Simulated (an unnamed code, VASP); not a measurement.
## In2S in two plane-wave programs

Aim: how closely do two programs agree when they are given the same cell, functional and k mesh? The cell is generated by rule, not measured, and may not be a known phase. The cell is taken from a series of runs on this material, whose earlier steps may have relaxed, scaled, displaced or heated it; both programs get it as it stands.

Calculated with the unnamed code; plane waves, with VASP 6.6.1 beside it; PBEsol.

The structure was built from a prototype and need not be the compound's stable phase.

### 1. The structure

Symmetry: P4_122, No. 91, tetragonal system. The conventional cell has a = 6.290 Å, b = 6.290 Å, c = 12.580 Å, α = 90.00°, β = 90.00°, γ = 90.00°. Nearest to S lie 4 In at 2.65 to 2.81 Å. Nearest to In lie 2 S at 2.81 Å. In has 2 S at 2.65 Å nearest. Farther neighbours and most contacts between anions are not listed.

As a file:

```
S In
1.0
     6.28981    0.00000    0.00000
     0.00000    6.28981    0.00000
     0.00000    0.00000   12.57963
S In
4 8
Direct
  0.00000 0.02226 0.50000
  0.00000 0.97774 0.00000
  0.52226 0.50000 0.25000
  0.47774 0.50000 0.75000
  0.24851 0.25149 0.12500
  0.25149 0.24851 0.62500
  0.74851 0.75149 0.12500
  0.75149 0.74851 0.62500
  0.74851 0.24851 0.37500
  0.75149 0.25149 0.87500
  0.24851 0.74851 0.37500
  0.25149 0.75149 0.87500
```

### 2. VASP: single point, PBEsol, pair 1

With cell and atoms fixed, the geometry can't cause a difference; cores, projectors, grids and the points listed under the comparison can.

Lines of VASP's logs that name or quote its potential files are left out.

File INCAR:

```
SYSTEM = In2S
PREC = Accurate
ENCUT = 500
EDIFF = 1E-06
NELM = 120
ISMEAR = 1
SIGMA = 0.2
LREAL = .FALSE.
ALGO = Normal
GGA = PS
NBANDS = 79
LORBIT = 11
LWAVE = .FALSE.
LCHARG = .FALSE.
ISIF = 2
LASPH = .TRUE.
GGA_COMPAT = .FALSE.
KPAR = 2
```

File POSCAR:

```
In2S
1.0
    6.2898146533      0.0000000000      0.0000000000
    0.0000000000      6.2898146533      0.0000000000
    0.0000000000      0.0000000000     12.5796293066
S In
4 8
Direct
    0.0000000000      0.0222582075      0.5000000000
    0.0000000000      0.9777417925      1.0000000000
    0.5222582075      0.5000000000      0.2500000000
    0.4777417925      0.5000000000      0.7500000000
    0.2485085715      0.2514914285      0.1250000000
    0.2514914285      0.2485085715      0.6250000000
    0.7485085715      0.7514914285      0.1250000000
    0.7514914285      0.7485085715      0.6250000000
    0.7485085715      0.2485085715      0.3750000000
    0.7514914285      0.2514914285      0.8750000000
    0.2485085715      0.7485085715      0.3750000000
    0.2514914285      0.7514914285      0.8750000000
```

File KPOINTS:

```
Automatic mesh
0
Gamma
6 6 4
0 0 0
```

The projector-augmented-wave data sets are S and In_d (PBE family, release 64).

On the command line:

```sh
$ mpirun -np 2 vasp_std
```

Numbers of over 12 decimals in the logs are rounded to 6 here.

The program printed:

```text
[banner, memory and clock lines left out]
running    2 mpi-ranks, on    1 nodes
 distrk:  each k-point on    1 cores,    2 groups
 distr:  one band on    1 cores,    1 groups

 POSCAR found type information on POSCAR S In
 POSCAR found :  2 types and      12 ions
|                                                                             |
|               ----> ADVICE to this user running VASP <----                  |
|                                                                             |
|     You enforced a specific xc type in the INCAR file but a different       |
|     [... a line on the potential file left out ...]
|     I HOPE YOU KNOW WHAT YOU ARE DOING!                                     |
|                                                                             |

 LDA part: xc-table for (Slater+PW92), standard interpolation
 POSCAR, INCAR and KPOINTS ok, starting setup
 FFT: planning ... GRIDC
 FFT: planning ... GRID_SOFT
 FFT: planning ... GRID
 WAVECAR not read
 entering main loop
       N       E                     dE             d eps       ncg     rms          rms(c)
DAV:   1     0.127899973204E+04    0.12790E+04   -0.54519E+04  4740   0.167E+03
DAV:   2     0.162205806078E+03   -0.11168E+04   -0.10855E+04  4748   0.448E+02
DAV:   3    -0.196142049851E+02   -0.18182E+03   -0.17243E+03  5591   0.196E+02
DAV:   4    -0.392171579489E+02   -0.19603E+02   -0.18732E+02  5680   0.576E+01
DAV:   5    -0.400997111352E+02   -0.88255E+00   -0.88006E+00  5720   0.120E+01    0.175E+01
DAV:   6    -0.356827090304E+02    0.44170E+01   -0.90314E+00  6789   0.167E+01    0.106E+01
DAV:   7    -0.358743053345E+02   -0.19160E+00   -0.31861E+00  5856   0.549E+00    0.329E+00
DAV:   8    -0.358310509463E+02    0.43254E-01   -0.33348E-01  6167   0.262E+00    0.214E+00
DAV:   9    -0.358253654241E+02    0.56855E-02   -0.12404E-01  6489   0.180E+00    0.965E-01
DAV:  10    -0.358121843306E+02    0.13181E-01   -0.48358E-02  6366   0.136E+00    0.241E-01
DAV:  11    -0.358107858281E+02    0.13985E-02   -0.94236E-03  6513   0.512E-01    0.193E-01
DAV:  12    -0.358111470723E+02   -0.36124E-03   -0.32586E-03  6679   0.217E-01    0.170E-01
DAV:  13    -0.358111525007E+02   -0.54285E-05   -0.22407E-03  5953   0.227E-01    0.126E-01
DAV:  14    -0.358109921401E+02    0.16036E-03   -0.47754E-04  5648   0.984E-02    0.484E-02
DAV:  15    -0.358109974810E+02   -0.53409E-05   -0.79302E-05  5570   0.297E-02    0.155E-02
DAV:  16    -0.358109983786E+02   -0.89756E-06   -0.62594E-06  4689   0.119E-02
   1 F= -.35810998E+02 E0= -.35803421E+02  d E =-.227325E-01
```

From OUTCAR (step 2):

```text
ion  position               nearest neighbor table
   1  0.000  0.022  0.500-   6 2.65   9 2.65   8 2.81  11 2.81
   2  0.000  0.978  0.000-   7 2.65  12 2.65  10 2.81   5 2.81
   3  0.522  0.500  0.250-   7 2.65   9 2.65   5 2.81  11 2.81
   4  0.478  0.500  0.750-   6 2.65  12 2.65  10 2.81   8 2.81
   5  0.249  0.251  0.125-   2 2.81   3 2.81
   6  0.251  0.249  0.625-   1 2.65   4 2.65
   7  0.749  0.751  0.125-   2 2.65   3 2.65
   8  0.751  0.749  0.625-   1 2.81   4 2.81
   9  0.749  0.249  0.375-   1 2.65   3 2.65
  10  0.751  0.251  0.875-   2 2.81   4 2.81
  11  0.249  0.749  0.375-   1 2.81   3 2.81
  12  0.251  0.751  0.875-   2 2.65   4 2.65

  LATTYP: Found a simple tetragonal cell.
 ALAT       =     6.2898146533
 C/A-ratio  =     2.0000000000

 Subroutine GETGRP returns: Found  8 space group operations
 (whereof  2 operations were pure point group operations)

The static configuration has the point symmetry C_2 .
 The point group associated with its full space group is D_4 .

 Found     30 irreducible k-points:

   k-points           NKPTS =     30   k-points in BZ     NKDIM =     30   number of bands    NBANDS=     79

   dimension x,y,z NGX =    48 NGY =   48 NGZ =   96
   dimension x,y,z NGXF=    96 NGYF=   96 NGZF=  192

   ENCUT  =  500.0 eV  36.75 Ry    6.06 a.u.  11.47 11.47 22.94*2*pi/ulx,y,z

   NELECT =     128.0000    total number of electrons

 k-points in reciprocal lattice and weights: Automatic mesh
   0.00000000  0.00000000  0.00000000       0.007
   0.16666667  0.00000000  0.00000000       0.028
   0.33333333  0.00000000  0.00000000       0.028
   0.50000000  0.00000000  0.00000000       0.014
   0.16666667  0.16666667  0.00000000       0.028
   0.33333333  0.16666667  0.00000000       0.056
   0.50000000  0.16666667  0.00000000       0.028
   0.33333333  0.33333333  0.00000000       0.028
   0.50000000  0.33333333  0.00000000       0.028
[...]
0.50000000  0.33333333  0.50000000       0.028
   0.50000000  0.50000000  0.50000000       0.007

 average (electrostatic) potential at core
       1 -88.9984       2 -88.9984       3 -88.9984       4 -88.9984       5 -98.6640
       6 -98.6954       7 -98.6954       8 -98.6640       9 -98.6954      10 -98.6640
      11 -98.6640      12 -98.6954

 E-fermi :   2.3819

 k-point     1 :       0.0000    0.0000    0.0000
  band No.  band energies     occupation
    ...
     61       1.7412      2.00006
     62       1.9002      2.00346
     63       2.2261      1.96886
     64       2.4143      0.72982
     65       2.4143      0.72982
     66       2.7063     -0.04408
     67       2.7762     -0.01750
     68       2.7762     -0.01750
     69       3.6231     -0.00000
     70       3.6231     -0.00000
    ...

 k-point     2 :       0.1667    0.0000    0.0000
  band No.  band energies     occupation
    ...
     61       1.8221      2.00055
     62       1.8886      2.00269
     63       2.1019      2.06355
     64       2.3493      1.27127
     65       2.3745      1.06244
     66       2.5914     -0.05877
     67       2.8627     -0.00352
     68       2.8654     -0.00332
     69       3.5680     -0.00000
     70       3.5692     -0.00000
    ...

 k-point     3 :       0.3333    0.0000    0.0000
  band No.  band energies     occupation
    ...
     61       1.6877      2.00001
     62       1.9434      2.00818
     63       2.1793      2.05280
     64       2.1970      2.03071
     65       2.4413      0.52120
     66       2.6950     -0.04932
     67       3.0798     -0.00001
     68       3.1160     -0.00000
     69       3.3839     -0.00000
     70       3.7762     -0.00000
    ...

  Total       -0.8832602     -0.8832602     -0.4873240      0.0000000      0.0000000     -0.0000000
  in kB       -2.8435162     -2.8435162     -1.5688624      0.0000000      0.0000000     -0.0000000
  external PRESSURE =      -2.4186316 kB  Pullay stress =       0.0000000 kB

  energy-cutoff  :      500.00
  volume of cell :      497.67
      direct lattice vectors                 reciprocal lattice vectors
     6.289814653  0.000000000  0.000000000     0.158987197  0.000000000  0.000000000
     0.000000000  6.289814653  0.000000000     0.000000000  0.158987197  0.000000000
     0.000000000  0.000000000 12.579629307     0.000000000  0.000000000  0.079493598

 POSITION                                       TOTAL-FORCE (eV/Angst)
 -----------------------------------------------------------------------------------
      0.00000      0.14000      6.28981        -0.000000      0.354382      0.000000
      0.00000      6.14981      0.00000         0.000000     -0.354382      0.000000
      3.28491      3.14491      3.14491         0.354382     -0.000000     -0.000000
      3.00491      3.14491      9.43472        -0.354382     -0.000000      0.000000
      1.56307      1.58183      1.57245        -0.083706      0.083706      0.000000
      1.58183      1.56307      7.86227         0.214305     -0.214305     -0.000000
      4.70798      4.72674      1.57245        -0.214305      0.214305     -0.000000
      4.72674      4.70798      7.86227         0.083706     -0.083706     -0.000000
      4.70798      1.56307      4.71736        -0.214305     -0.214305      0.000000
      4.72674      1.58183     11.00718         0.083706      0.083706      0.000000
      1.56307      4.70798      4.71736        -0.083706     -0.083706      0.000000
      1.58183      4.72674     11.00718         0.214305      0.214305      0.000000
 -----------------------------------------------------------------------------------
    total drift:                                0.000000     -0.000000      0.000000

  FREE ENERGIE OF THE ION-ELECTRON SYSTEM (eV)
  ---------------------------------------------------
  free  energy   TOTEN  =       -35.8109983786 eV

  energy  without entropy=      -35.7882658403  energy(sigma->0) =      -35.80342087

 total charge
# of ion       s       p       d       tot
------------------------------------------
    1        1.373   2.279   0.000   3.652
    2        1.373   2.279   0.000   3.652
    3        1.373   2.279   0.000   3.652
    4        1.373   2.279   0.000   3.652
    5        1.128   0.252   9.855  11.235
    6        1.062   0.330   9.865  11.257
    7        1.062   0.330   9.865  11.257
    8        1.128   0.252   9.855  11.235
    9        1.062   0.330   9.865  11.257
   10        1.128   0.252   9.855  11.235
   11        1.128   0.252   9.855  11.235
   12        1.062   0.330   9.865  11.257
--------------------------------------------------
tot         14.254  11.445  78.877 104.576

[... 3 further parts left out ...]
```

The run ends at a pressure of -0.24 GPa, with forces up to 0.35 eV/Å.

### 3. The unnamed code: single point, PBEsol, pair 1

The unnamed code runs on its default PAW (the set named soft_2) files.

The same cell, functional, mesh and smearing now go to the unnamed code, which takes its cutoff from its data sets.

File input.yaml:

```yaml
crystal:
  lattice:
    - [6.2898146533, 0.0, 0.0]
    - [0.0, 6.2898146533, 0.0]
    - [0.0, 0.0, 12.5796293066]
  atoms:
    - { symbol: S, position: [0.0, 0.0222582075, 0.5] }
    - { symbol: S, position: [0.0, -0.0222582075, 0.0] }
    - { symbol: S, position: [0.5222582075, 0.5, 0.25] }
    - { symbol: S, position: [0.4777417925, 0.5, 0.75] }
    - { symbol: In, position: [0.2485085715, 0.2514914285, 0.125] }
    - { symbol: In, position: [0.2514914285, 0.2485085715, 0.625] }
    - { symbol: In, position: [0.7485085715, 0.7514914285, 0.125] }
    - { symbol: In, position: [0.7514914285, 0.7485085715, 0.625] }
    - { symbol: In, position: [0.7485085715, 0.2485085715, 0.375] }
    - { symbol: In, position: [0.7514914285, 0.2514914285, 0.875] }
    - { symbol: In, position: [0.2485085715, 0.7485085715, 0.375] }
    - { symbol: In, position: [0.2514914285, 0.7514914285, 0.875] }
kpoints:
  mp_grid: { grid: [6, 6, 4] }
hamiltonian:
  xc: pbesol
scf:
  occupations: { method: methfessel_paxton, width: 0.2 }
output:
  forces: true
  stress: true
  eigenvalues: true
```

On the command line:

```sh
$ dft run input.yaml --threads 8 --pin off --max-ram 14336MiB --backend cpu --events-out ev --progress --plain --runs-dir out
```

The program printed:

```text
Engine: dft, aarch64-unknown-linux-gnu
Pseudopotentials: kind: paw
Pseudopotential: S, paw, valence charge 6, recommended cutoff 420 eV (normal), S.paw
Pseudopotential: In, paw, valence charge 13, recommended cutoff 420 eV (normal), In.paw
Functional definition: PBEsol
  exchange = pbesol_x
  correlation = pbesol_c
Crystal: 12 atoms, lattice volume = 497.672 Å³
Basis set: ecut = 420 eV, 9863 PW (Γ), exchange–correlation on 90×90×180 points (8 copies of the dense FFT grid, shifted against one another)
Bands: 77, of which v1, the nominal top of the filled ones, is band 64 counted from 1 (63 counted from 0)
Symmetry: 8 space group operations
Space group: P4122 (ITA 91), of the structure as read, at distance tolerance 7.9e-5 Å
k-points: 30 of 144 (time reversal used)
Non-local potential: S, projectors of the file, l = 0: 2, l = 1: 2, l = 2: 2
Non-local potential: In, projectors of the file, l = 0: 2, l = 1: 2, l = 2: 2, l = 3: 2
PAW form: soft (Blöchl's): semilocal exchange-correlation on the pseudo side does not see the compensation charge
PAW frozen core: S, regenerated for the run's functional, and the local potential with it (the file was generated under x = pbe(κ = 0.804, μ = 0.219515), c = pbe(β = 0.066725))
PAW frozen core: In, regenerated for the run's functional, and the local potential with it (the file was generated under x = pbe(κ = 0.804, μ = 0.219515), c = pbe(β = 0.066725))
PAW one-centre angular grid: S, 110 points (default); XC on 64 Gauss nodes
PAW one-centre angular grid: In, 590 points (default); XC on 64 Gauss nodes
Initial density: superposition of atomic densities (neutral atoms: chi_scale 0, normalization atom), corrected by the library's trained network
Initial wavefunctions: pseudopotential atomic-orbital guess
Functional: x = pbesol(κ = 0.804, μ = 0.123457), c = pbesol(β = 0.046)
SCF iter   1: F=—  HF=-47737.298028 eV  |F-HF|=—  |Δ(HF+E_count)|=         —  Δρ=3.73e-3  dr2=1.11e-1  ethr=1.77e-3  ⟨swp⟩=6.2  Hψ=8174  notcnv=0
preconditioner: auto → LDOS  [metal: Δε(μ)=0.009 eV  Ē_g=12.403 eV  σ=0.200 eV  W_gap=0.04  n_scr=76 (ndim 8)  ℏωp=18.8 eV  f_vac=0.042  D(μ)=13.03/eV (n_scr^D=76)  β→1.0]
SCF iter   2: F=—  HF=-47737.294859 eV  |F-HF|=—  |Δ(HF+E_count)|=   3.17e-3  S|Δr|=    0.00e0  Δρ=2.11e-3  dr2=2.88e-2  ethr=8.63e-5  ⟨swp⟩=2.0  Hψ=4596  notcnv=0  defer=1
SCF iter   3: F=—  HF=-47737.290599 eV  |F-HF|=—  |Δ(HF+E_count)|=   4.26e-3  S|Δr|=    0.00e0  Δρ=1.08e-3  dr2=9.85e-3  ethr=2.25e-5  ⟨swp⟩=2.0  Hψ=4182  notcnv=0  defer=1
SCF iter   4: F=—  HF=-47737.289024 eV  |F-HF|=—  |Δ(HF+E_count)|=   1.58e-3  S|Δr|=    0.00e0  Δρ=3.87e-4  dr2=1.32e-3  ethr=7.70e-6  ⟨swp⟩=2.0  Hψ=4065  notcnv=0  defer=1
SCF iter   5: F=—  HF=-47737.288842 eV  |F-HF|=—  |Δ(HF+E_count)|=   1.82e-4  S|Δr|=    0.00e0  Δρ=1.39e-4  dr2=2.01e-4  ethr=1.03e-6  ⟨swp⟩=2.0  Hψ=4178  notcnv=0  defer=1
SCF iter   6: F=—  HF=-47737.288798 eV  |F-HF|=—  |Δ(HF+E_count)|=   4.43e-5  S|Δr|=    0.00e0  Δρ=3.97e-5  dr2=1.53e-5  ethr=1.57e-7  ⟨swp⟩=2.0  Hψ=4107  notcnv=0  defer=1
SCF iter   7: F=—  HF=-47737.288736 eV  |F-HF|=—  |Δ(HF+E_count)|=   6.19e-5  S|Δr|=    0.00e0  Δρ=1.37e-5  dr2=2.22e-6  ethr=1.20e-8  ⟨swp⟩=2.0  Hψ=2774  notcnv=0  defer=1
SCF iter   8: F=—  HF=-47737.288736 eV  |F-HF|=—  |Δ(HF+E_count)|=   2.49e-7  S|Δr|=    0.00e0  Δρ=8.67e-6  dr2=7.17e-7  ethr=1.74e-9  ⟨swp⟩=2.0  Hψ=3902  notcnv=0  defer=1
SCF iter   9: F=-47737.288735 eV  HF=-47737.288735 eV  |F-HF|=3.34e-8  |Δ(HF+E_count)|=   1.74e-7  S|Δr|=    0.00e0  Δρ=2.87e-6  dr2=9.57e-8  ethr=7.81e-11  ⟨swp⟩=9.6  Hψ=11713  notcnv=0
SCF 1 converged in 9 iterations: F = -47737.288735 eV  dr2 = 9.57e-8
  greatest PAW one-centre occupation: 0.984 electrons in one spin orbital (limit 2), on the In atom at site 7 (counted from 0), in its partial waves of l = 2
SCF converged after 9 iterations
Stability not checked: this state was not tested for a lower state beside it, because cold or Methfessel-Paxton smearing, or corrected tetrahedra, fill the levels in a way that the test cannot read (fill_not_monotonic; see scf.lower_state_search)
Free energy (F): -47737.288735 eV
Harris-Foulkes:  -47737.288735 eV  (|F-HF|=3.34e-8)
Internal energy: -47737.266143 eV  (E = F + TS)
E sigma→0 (E₀):  -47737.283087 eV
Entropy (-TS):   -0.022593 eV (-1.883 meV/atom)
Fermi energy:    3.734746 eV
--- Per-component energies (eV) ---
  E_band       = -902.336397
  E_kinetic    = 2335.899551
  E_local      = -12839.259226  (includes V_loc(G=0)·N_el)
  E_nonlocal   = 3056.233064
  E_hartree    = 5033.238833
  E_xc         = -2085.819852
  E_vxc        = -1136.008967  (∫ρ·V_xc dr)
  E_paw        = -34974.088545  (= ΣΔE_a)
  E_vpaw       = -2385.676400  (= ΣTr[D̂ρ^β])
  E_aug_tail   = 0.000207  (compensation charges beyond the density's cutoff)
  E_ewald      = -8265.605190
  E_core_change = 2.135017  (= ΣΔE_core)
  E_smearing   = -0.022593  (= −TS)
  E_closure    = -0.000000  (closes the sum)
  Σ components = -47737.288735   (vs F -47737.288735, Δ=0.00e0)
--- Forces (eV/Å), atoms counted from 1 ---
  atom   1  S     -0.00000000     0.35528258     0.00000000
  atom   2  S      0.00000000    -0.35528258     0.00000000
  atom   3  S      0.35528258     0.00000000     0.00000000
  atom   4  S     -0.35528258     0.00000000     0.00000000
  atom   5  In    -0.08488852     0.08488852     0.00000000
  atom   6  In     0.21615405    -0.21615405     0.00000000
  atom   7  In    -0.21615405     0.21615405     0.00000000
  atom   8  In     0.08488852    -0.08488852     0.00000000
  atom   9  In    -0.21615405    -0.21615405     0.00000000
  atom  10  In     0.08488852     0.08488852    -0.00000000
  atom  11  In    -0.08488852    -0.08488852     0.00000000
  atom  12  In     0.21615405     0.21615405     0.00000000
  max |Σ_I F_I| component: 1.11e-16 eV/Å
--- Stress (GPa, compression-positive) ---
       -0.271545       0.000000       0.000000
        0.000000      -0.271545       0.000000
        0.000000       0.000000      -0.144347
  P = ⅓ Tr σ = -0.2291 GPa (-2.291 kbar)
--- Band table (eV; the first three rows and the last of 30) ---
  k-point 0: bands = [... 60 lower, 3.0946, 3.2530, 3.5800, 3.7649, 3.7649, 4.0589, 4.1311, 4.1311, ... 9 higher]
  k-point 1: bands = [... 60 lower, 3.2148, 3.2822, 3.4945, 3.6224, 3.8097, 3.9078, 3.9774, 4.2616, ... 9 higher]
  k-point 2: bands = [... 60 lower, 3.2121, 3.2121, 3.6405, 3.6405, 3.7418, 3.7418, 3.8468, 3.8468, ... 9 higher]
  k-point 29: bands = [... 60 lower, 3.3298, 3.3298, 3.4757, 3.4757, 4.2294, 4.2294, 4.2997, 4.2997, ... 9 higher]
```

Run time: 16 s. Hardware: 8 threads of Arm Neoverse V2, shared host; peak memory 2.1 GiB.

In the SCF lines HF is the Harris–Foulkes energy and dr2 the Hartree energy of the density residual, in eV; the loop may stop once dr2 is under the threshold and the program's other checks hold. Hψ counts applications of the Hamiltonian.

The run ends at a pressure of -0.23 GPa, with forces up to 0.36 eV/Å.

### 4. Comparison

Known differences besides the potentials themselves: the cutoff is 420 eV in the unnamed code and 500 eV in VASP; the unnamed code makes its cores anew for this functional, VASP keeps those of its PBE data sets. Total energies have different zeros and are not compared.

The two programs side by side:

```tsv
quantity	unnamed code	VASP	difference
pressure (GPa)	-0.23	-0.24	+0.01
```

Forces on 7 of the 12 atoms, those with the largest forces and the largest differences (eV/Å; atoms numbered as in POSCAR):

```tsv
atom	unnamed code x, y, z	VASP x, y, z
S1	0.000, 0.355, 0.000	0.000, 0.354, 0.000
S2	0.000, -0.355, 0.000	0.000, -0.354, 0.000
S3	0.355, 0.000, 0.000	0.354, 0.000, 0.000
S4	-0.355, 0.000, 0.000	-0.354, 0.000, 0.000
In6	0.216, -0.216, 0.000	0.214, -0.214, 0.000
In7	-0.216, 0.216, 0.000	-0.214, 0.214, 0.000
In9	-0.216, -0.216, 0.000	-0.214, -0.214, 0.000
```

The forces differ by 1.1 meV/Å r.m.s., which is 0.7 % of the r.m.s. force of 0.160 eV/Å (both taken over all components).

(Continued in part 2 of 2.)

[Lines on the potential files, build, host, timing and source positions are cut from VASP's logs without a mark.]

[Logs are printed without paths, hosts, clocks, repeated set-up lines and the standing remarks that a program may print on its own settings, such as how far it seeks lower states.]

[Hosts, paths, dates, database ids (printed as entryN), source tags and the programs' standing remarks are cut or masked in the printed files.]

[VASP runs that did not converge can be left out without a line of their own.]
